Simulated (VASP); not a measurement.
# Si (a cell with a defect) in VASP: single point with PBE

Aim: the single point of Si (a cell with a defect) with PBE.

Everything below comes from runs of VASP 6.6.1. Logs are shortened: lines on timing, memory, paths and dates and some standing lists are left out, and cuts for length are marked.

## (1) The cell of the first run

The cell holds a defect, 63 atoms: a = 10.860 Å, b = 10.860 Å, c = 10.860 Å, α = 90.00°, β = 90.00°, γ = 90.00°.

## (2) Single point, PBE

INCAR reads:

```
SYSTEM = Si
  ALGO = Normal
  EDIFF = 1E-6
  ENCUT = 400
  GGA = PE
  GGA_COMPAT = .False.
  ISIF = 2
  ISMEAR = 0
  LASPH = .True.
  LCHARG = .False.
  LREAL = Auto
  LWAVE = .False.
  NBANDS = 163
  NELM = 120
  PREC = Accurate
  SIGMA = 0.05
```

KPOINTS reads:

```
k-points
0
Gamma
  1 1 1
  0 0 0
```

POSCAR reads:

```
Si
1.0
   10.8600000000      0.0000000000      0.0000000000
    0.0000000000     10.8600000000      0.0000000000
    0.0000000000      0.0000000000     10.8600000000
Si
63
Direct
    0.5054496317      0.0052166667      0.0023667587
    0.6412848066      0.1410519337      0.1196266114
    0.7782988029      0.2780667587     -0.0021656538
    0.9583447514      0.4581104052      0.0137360037
    0.7524560773      0.0049161142      0.2467546041
    0.8775575506      0.1271464088      0.3744142726
   -0.0004508287      0.0012022099      0.0001639042
    0.1215935543      0.1287779926      0.1252363720
    0.2487427256      0.2497104052      0.0000023941
    0.3749288214      0.3748616022      0.1243546961
    0.5014350829      0.4993156538      0.0001638122
    0.6290108656      0.6213603131      0.1252355433
    0.7499443831      0.7485093002      0.0000024862
    0.8750942910      0.8746964088      0.1243546041
    0.2489404236      0.0011890424      0.2508690608
    0.3786035912      0.1259685083      0.3717289134
    0.5051493554      0.2522238490      0.2467544199
    0.6273793738      0.3773257827      0.3744140884
    0.7568313076      0.4977910681      0.2507107735
    0.8742812155      0.6254172192      0.3772114180
    0.5004149171      0.0001817680      0.4990970534
    0.6251541436      0.1249199816      0.6242623389
    0.7502592081      0.2500267035      0.4995137201
    0.8750679558      0.3748353591      0.6246791897
    0.7480924494      0.0006520258      0.7520208103
    0.8765898711      0.1274903315      0.8736386740
    0.1054024862      0.6051693370      0.1219616022
    0.2415350829      0.7413020258      0.0039541436
    0.3738556169      0.8736228361      0.1249321363
   -0.0019777164      0.2565997238      0.2507104972
    0.1256499079      0.3740484346      0.3772117864
    0.2463742173      0.4986563536      0.2479767035
    0.3725569061      0.6245283610      0.3731378453
    0.5014222836      0.7487075506      0.2508681400
    0.6262013812      0.8783701657      0.3717292818
    0.0007817680     -0.0029703499      0.4999193370
    0.1287596685      0.1214980663      0.6219046961
    0.2537687845      0.2485624309      0.4997332413
    0.3734343462      0.3748577348      0.6292517495
    0.4972623389      0.5005485267      0.4999194291
    0.6217312155      0.6285266114      0.6219044199
    0.7487961326      0.7535359116      0.4997334254
    0.8750901473      0.8732022099      0.6292519337
    0.2501572744     -0.0026960405      0.7519181400
    0.3752648250      0.1237616022      0.8766317680
    0.5008849908      0.2478590239      0.7520191529
    0.6277223757      0.3763565378      0.8736379374
    0.7466681400      0.5025138122      0.7452893186
    0.8716876611      0.6143481584      0.8811711786
   -0.0011108656      0.7461412523      0.2479758748
    0.1247609576      0.8723234807      0.3731380295
    0.0009680479      0.5007352670      0.5016281768
    0.1248589319      0.6246252302      0.6279802026
    0.2493462247      0.7491129834      0.5007776243
    0.3749381215      0.8747051565      0.6245798343
    0.0027468692      0.2464355433      0.7452891344
    0.1145818600      0.3714540516      0.8811712707
    0.2444754144      0.4987048803      0.7569677716
    0.3724975138      0.6239033149      0.8781117864
    0.4975373849      0.7499243094      0.7519179558
    0.6239946593      0.8750313076      0.8766324125
   -0.0010619705      0.7442421731      0.7569670350
    0.1241360037      0.8722640884      0.8781116943
```

Potentials or basis: VASP PAW PBE potentials, release 64 (Si).

On the command line:

```bash
$ cat potpaw_PBE.64/Si/POTCAR > POTCAR
$ mpirun -np 1 vasp_gam > vasp.out
```

OUTCAR:

```text
SYSTEM = Si
   EDIFF = 1E-6
   ENCUT = 400
   GGA = PE
   ISIF = 2
   ISMEAR = 0
   LASPH = .True.
   LREAL = Auto
   NELM = 120
   PREC = Accurate

 ion  position               nearest neighbor table
   1  0.505  0.005  0.002-  45 2.35  61 2.35  29 2.42   2 2.44
   2  0.641  0.141  0.120-  17 2.36   5 2.36   1 2.44   3 2.49
   3  0.778  0.278  0.998-  47 2.37  26 2.37   2 2.49   4 2.77
   4  0.958  0.458  0.014-  57 2.42  49 2.42  27 2.55   3 2.77
   5  0.752  0.005  0.247-   6 2.35  14 2.35   2 2.36  35 2.37
   6  0.878  0.127  0.374-  30 2.34   5 2.35  23 2.35  36 2.38
[... 10 lines left out ...]
  17  0.505  0.252  0.247-  18 2.35  10 2.35   2 2.36  16 2.37
  18  0.627  0.377  0.374-  19 2.34  17 2.35  23 2.35  40 2.38
  19  0.757  0.498  0.251-  20 2.33  18 2.34  12 2.36
  20  0.874  0.625  0.377-  19 2.33  50 2.35  52 2.36  42 2.36
  21  0.500  0.000  0.499-  22 2.35  35 2.35  16 2.35  55 2.36
  22  0.625  0.125  0.624-  21 2.35  23 2.35  25 2.35  46 2.35
  23  0.750  0.250  0.500-  24 2.35  22 2.35   6 2.35  18 2.35
  24  0.875  0.375  0.625-  23 2.35  52 2.35  48 2.36  56 2.36
  25  0.748  0.001  0.752-  61 2.35  22 2.35  26 2.36  43 2.37
  26  0.877  0.127  0.874-  56 2.34   7 2.36  25 2.36   3 2.37
  27  0.105  0.605  0.122-  50 2.36  32 2.36  28 2.45   4 2.55
  28  0.242  0.741  0.004-  59 2.35  63 2.35  29 2.42  27 2.45
  29  0.374  0.874  0.125-  34 2.37  15 2.37  28 2.42   1 2.42
  30  0.998  0.257  0.251-  31 2.33   6 2.34   8 2.36
  31  0.126  0.374  0.377-  30 2.33  32 2.35  52 2.36  38 2.36
  32  0.246  0.499  0.248-  31 2.35  27 2.36  10 2.36  33 2.37
  33  0.373  0.625  0.373-  34 2.35  54 2.35  40 2.35  32 2.37
  34  0.501  0.749  0.251-  33 2.35  35 2.35  29 2.37  12 2.39
  35  0.626  0.878  0.372-  21 2.35  34 2.35  42 2.35   5 2.37
  36  0.001  0.997  0.500-  37 2.35  51 2.35  43 2.38   6 2.38
[... 25 lines left out ...]
  62  0.999  0.744  0.757-  63 2.35  53 2.35  43 2.39  49 2.39
  63  0.124  0.872  0.878-  62 2.35  28 2.35   7 2.36  44 2.37

  LATTYP: Found a simple cubic cell.
 ALAT       =    10.8600000000

  Lattice vectors:

 A1 = (  10.8600000000,   0.0000000000,   0.0000000000)
 A2 = (   0.0000000000,  10.8600000000,   0.0000000000)
 A3 = (   0.0000000000,   0.0000000000,  10.8600000000)

Analysis of symmetry for initial positions (statically):
=====================================================================
 Subroutine PRICEL returns:
 Original cell was already a primitive cell.

 Routine SETGRP: Setting up the symmetry group for a
 simple cubic supercell.

 Subroutine GETGRP returns: Found  2 space group operations
 (whereof  1 operations were pure point group operations)
 out of a pool of 48 trial point group operations.

[... 220 lines left out ...]
   ISIF   =      2    stress and relaxation
   ISYM   =      2    0-nonsym 1-usesym 2-fastsym
   POTIM  = 0.5000    time-step for ionic-motion
   TEBEG  =    0.0;   TEEND  =   0.0 temperature during run
   PSTRESS=    0.0 pullay stress
   NELECT =     252.0000    total number of electrons
   NUPDOWN=      -1.0000    fix difference up-down
   EMIN   =  10.00;   EMAX   =-10.00  energy-range for DOS
   EFERMI =   0.00;   METHOD = LEGACY
   ISMEAR =     0;   SIGMA  =   0.05  broadening in eV -4-tet -1-fermi 0-gaus
   EFERMI_NEDOS =   21; number of points for ismear=-14 and -15
   IALGO  =     38    algorithm
   IMIX   =      4    mixing-type and parameters
     AMIX     =   0.40;   BMIX     =  1.00
     AMIX_MAG =   1.60;   BMIX_MAG =  1.00
  volume/ion in A,a.u.               =      20.33       137.20
  Fermi-wavevector in a.u.,A,eV,Ry     =   0.952164  1.799329 12.335269  0.906617
  Thomas-Fermi vector in A             =   2.080702
   LORBIT       =      0    0 simple, 1 ext, 2 COOP (PROOUT), +10 PAW based schemes
   GGA     = PE    functional components
   LHFCALC =     F    Hartree Fock is set to
   AEXX    =    0.0000 exact exchange contribution
   IVDW    =     0    specifies the selected vdW correction
   LEPSILON=     F    determine dielectric tensor
   LRPA    =     F    only Hartree local field effects (RPA)
 non-spin polarized calculation
 Gauss-broadening in eV      SIGMA  =   0.05
  energy-cutoff  :      400.00
  volume of cell :     1280.82
 maximum number of plane-waves:     11564
 NGX is ok and might be reduce to    70
   NGX = 35   NGY = 35   NGZ = 35

 number of electron     251.9999990 magnetization

 Free energy of the ion-electron system (eV)
  ---------------------------------------------------
  ext. energy  EPLUGINS =         0.00000000
  ---------------------------------------------------
  free energy    TOTEN  =      -331.98565846 eV

  energy without entropy =     -331.98355049  energy(sigma->0) =     -331.98460448

 E-fermi :   6.1680     XC(G=0):  -9.3419

 val. band max:        6.0773692809   @ k =   0.0000   0.0000   0.0000
 cond. band min:       6.2586725525   @ k =   0.0000   0.0000   0.0000
 fundamental gap:      0.1813032716
 Fermi energy:         6.1680208759

 k-point     1 :       0.0000    0.0000    0.0000
  band No.  band energies     occupation
      1      -6.1716      2.00000
      2      -5.1291      2.00000
      3      -5.1286      2.00000
      4      -5.1102      2.00000
      5      -5.0941      2.00000
      6      -5.0814      2.00000
[... 130 lines left out ...]
    137       6.9127      0.00000
    138       6.9383      0.00000
 [bands above 138 left out]

------------------------ aborting loop because EDIFF is reached ----------------------------------------

  FORCE on cell =-STRESS in cart. coord.  units (eV):
  Direction    XX          YY          ZZ          XY          YZ          ZX
  --------------------------------------------------------------------------------------
  -------------------------------------------------------------------------------------
  Total        6.3731282      6.3731282     18.6983230     -4.7929615      1.5486274      1.5486273
  in kB        7.9721188      7.9721188     23.3896522     -5.9954951      1.9371713      1.9371713
  external PRESSURE =      13.1112966 kB  Pullay stress =       0.0000000 kB

 VOLUME and BASIS-vectors are now :
 -----------------------------------------------------------------------------
  energy-cutoff  :      400.00
  volume of cell :     1280.82
      direct lattice vectors                 reciprocal lattice vectors
    10.860000000  0.000000000  0.000000000     0.092081031  0.000000000  0.000000000
     0.000000000 10.860000000  0.000000000     0.000000000  0.092081031  0.000000000
     0.000000000  0.000000000 10.860000000     0.000000000  0.000000000  0.092081031

 POSITION                                       TOTAL-FORCE (eV/Angst)
 -----------------------------------------------------------------------------------
      5.48918      0.05665      0.02570         0.004346      0.004346      0.003732
      6.96435      1.53182      1.29914        -0.004041     -0.004041      0.022965
      8.45232      3.01980     10.83648         0.048386      0.048386     -0.007409
     10.40762      4.97508      0.14917         0.123597      0.123597     -0.220609
      8.17167      0.05339      2.67976        -0.006547     -0.006952      0.004183
      9.53027      1.38081      4.06614        -0.019339     -0.042878      0.046199
[... 55 lines left out ...]
     10.84847      8.08247      8.22066         0.021296      0.018964     -0.011822
      1.34812      9.47279      9.53629         0.007457      0.009495      0.002265
 -----------------------------------------------------------------------------------
    total drift:                                0.010027      0.001423     -0.007169

  FREE ENERGIE OF THE ION-ELECTRON SYSTEM (eV)
  ---------------------------------------------------
  free  energy   TOTEN  =      -331.9856584586 eV

  energy  without entropy=     -331.9835504915  energy(sigma->0) =     -331.98460448
```

Wall time 3.1 min (1 thread of Intel Xeon Platinum 8259CL at 2.50GHz (Skylake/Cascade Lake), shared host); peak memory 0.66 GiB.

Results:

| Quantity | Value |
| --- | --- |
| Free energy | -331.9857 eV |
| Pressure | 1.3 GPa |
| Largest force | 0.281 eV/Å |

Forces on the atoms (eV/Å):
```
Si   0.004  0.004  0.004
Si  -0.004 -0.004  0.023
Si   0.048  0.048 -0.007
Si   0.124  0.124 -0.221
Si  -0.007 -0.007  0.004
Si  -0.019 -0.043  0.046
Si   0.000 -0.002  0.002
Si  -0.015  0.004 -0.001
Si  -0.003 -0.004  0.011
Si  -0.002 -0.003  0.002
Si  -0.002  0.000  0.002
Si   0.004 -0.015 -0.001
Si  -0.004 -0.003  0.011
Si  -0.003 -0.002  0.002
Si  -0.014  0.009  0.005
Si  -0.002 -0.004  0.000
Si  -0.007 -0.007  0.004
Si  -0.043 -0.019  0.046
Si  -0.057 -0.031  0.088
Si   0.003  0.000  0.009
Si  -0.009 -0.009  0.006
Si  -0.016 -0.016  0.002
Si  -0.005 -0.005  0.023
Si  -0.003 -0.003  0.003
Si  -0.015  0.009  0.019
Si   0.014  0.005  0.003
Si   0.021  0.021 -0.010
Si   0.009  0.009 -0.006
Si   0.006  0.006  0.004
Si  -0.031 -0.057  0.088
Si   0.000  0.003  0.009
Si  -0.015 -0.011 -0.004
Si  -0.016 -0.007 -0.013
Si   0.009 -0.014  0.005
Si  -0.004 -0.002  0.000
Si   0.006 -0.026  0.014
Si   0.004 -0.019 -0.016
Si   0.005 -0.014  0.006
Si   0.004  0.001  0.008
Si  -0.026  0.006  0.014
Si  -0.019  0.004 -0.016
Si  -0.014  0.005  0.006
Si   0.001  0.004  0.008
Si   0.006  0.001  0.004
Si  -0.003  0.002  0.011
Si   0.009 -0.015  0.019
Si   0.005  0.014  0.003
Si  -0.017  0.008 -0.021
Si  -0.013  0.048 -0.069
Si  -0.011 -0.015 -0.004
Si  -0.007 -0.016 -0.013
Si  -0.007 -0.007  0.007
Si   0.009  0.009 -0.018
Si   0.004  0.004 -0.002
Si   0.001  0.001 -0.003
Si   0.008 -0.017 -0.021
Si   0.048 -0.013 -0.069
Si   0.019  0.021 -0.012
Si   0.009  0.007  0.002
Si   0.001  0.006  0.004
Si   0.002 -0.003  0.011
Si   0.021  0.019 -0.012
Si   0.007  0.009  0.002
```

Stress tensor (GPa, compression positive):
```
 0.80 -0.60  0.19
-0.60  0.80  0.19
 0.19  0.19  2.34
```

Levels at points of the mesh, in eV from the Fermi level:
```tsv
k point	band 124	band 125	band 126	band 127	band 128	band 129
(0.00, 0.00, 0.00)	-0.77	-0.70	-0.09	0.09	0.19	0.26
```

Caveat: the k points lie up to 0.58 Å⁻¹ apart.
